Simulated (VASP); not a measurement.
These are PBE GGA, VASP's PBE PAW potentials (set 64) (plane waves; VASP) values and carry that method's errors.

VASP input:

KPOINTS:
```
Automatic mesh
0
gamma
 15 15 7
```

INCAR:
```
SYSTEM  =  TaS2
PREC  =  Accurate; ENCUT  =  300; LREAL  =  .FALSE.
LASPH  =  .TRUE.
EDIFF  =  1E-6; NELM  =  100; ALGO  =  Normal
LMAXMIX  =  6
ISMEAR  =  -1; SIGMA  =  0.1
GGA  =  PE
ISIF  =  2
LWAVE  =  .FALSE.; LCHARG  =  .FALSE.
```

### POSCAR
```
TaS2
1
    3.3828600000     0.0000000000     0.0000000000
   -1.6914300000     2.9296430000     0.0000000000
    0.0000000000     0.0000000000     6.1679800000
Ta S
1 2
Direct
  0.0000000000   0.0000000000   0.0000000000
  0.6666670000   0.3333330000   0.7542800000
  0.3333330000   0.6666670000   0.2457200000
```

POTCAR, in this order: Ta_pv S (PBE.64 set). Program: vasp_std.

Unless said otherwise, spin-orbit coupling is left out, though it shifts the bands of the heavy elements here.

Problem. What does the run give for the energy per atom (σ→0), band gap (on the k-mesh)?

Solution. 
```yaml
energy per atom (σ→0): -7.711 eV/atom
band gap (on the k-mesh): none (metal, semimetal or under 0.01 eV)
```

OSZICAR:
```
...
DAV:   8    -0.231598560559E+02    0.10950E-01   -0.13351E-01  6602   0.254E+00    0.861E-01
DAV:   9    -0.231581175354E+02    0.17385E-02   -0.85560E-03  6504   0.675E-01    0.405E-01
DAV:  10    -0.231580280297E+02    0.89506E-04   -0.28302E-03  6546   0.354E-01    0.995E-02
DAV:  11    -0.231580612432E+02   -0.33214E-04   -0.15958E-04  6812   0.865E-02    0.389E-02
DAV:  12    -0.231580952102E+02   -0.33967E-04   -0.44420E-05  6224   0.522E-02    0.214E-02
DAV:  13    -0.231580967612E+02   -0.15510E-05   -0.10735E-05  6819   0.231E-02    0.364E-03
DAV:  14    -0.231580971719E+02   -0.41066E-06   -0.99139E-07  4568   0.716E-03
   1 F= -.23158097E+02 E0= -.23133684E+02  d E =-.488260E-01
```

The structure comes from a computed database's TaS2 entry (P-3m1); how it stands against other phases isn't given here. The cell was not relaxed at this level. It is the undistorted 1T cell, too small to hold the charge-density wave that 1T-TaS2 forms on cooling, so the metallic result doesn't speak for the insulating low-temperature phase. The electron count is odd and the run is not spin-polarised, which forces a metal.
